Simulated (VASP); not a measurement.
Input:

```
CELL_PARAMETERS angstrom
      3.97728     2.29628     2.61772
     -3.97728     2.29628     2.61772
      0.00000    -4.59257     2.61772
ATOMIC_POSITIONS crystal
  Si 0.71564 0.28436 0.50000
  Si 0.50000 0.71564 0.28436
  Si 0.28436 0.50000 0.71564
  O  0.30944 0.69056 0.50000
  O  0.50000 0.30944 0.69056
  O  0.69056 0.50000 0.30944
  O  0.00000 0.33354 0.66646
  O  0.66646 0.00000 0.33354
  O  0.33354 0.66646 0.00000
```

All values below come from r2SCAN meta-GGA, VASP's PBE PAW potentials (set 64) (plane waves; VASP). Settings: 520 eV cut-off, 5×5×5 Γ-centred mesh, tetrahedra with Blöchl corrections, potentials Si O.

The cores are frozen, which limits the accuracy of field gradients.

Problem. Give the principal components of the electric field gradient (V/Å²) and the asymmetry η at each nucleus.

Solution. 
```tsv
atom	Vxx	Vyy	Vzz	η
Si1	-7.7	-6.9	14.5	0.05
Si2	-7.7	-6.9	14.5	0.05
Si3	-7.7	-6.9	14.5	0.05
O4	-50.7	-30.9	81.6	0.24
O5	-50.7	-30.9	81.6	0.24
O6	-50.7	-30.9	81.6	0.24
O7	-51.1	-36.9	88.0	0.16
O8	-51.1	-36.9	88.0	0.16
O9	-51.1	-36.9	88.0	0.16
```

The structure comes from a computed database's SiO2 entry (R32); how it stands against other phases isn't given here. It was relaxed first.
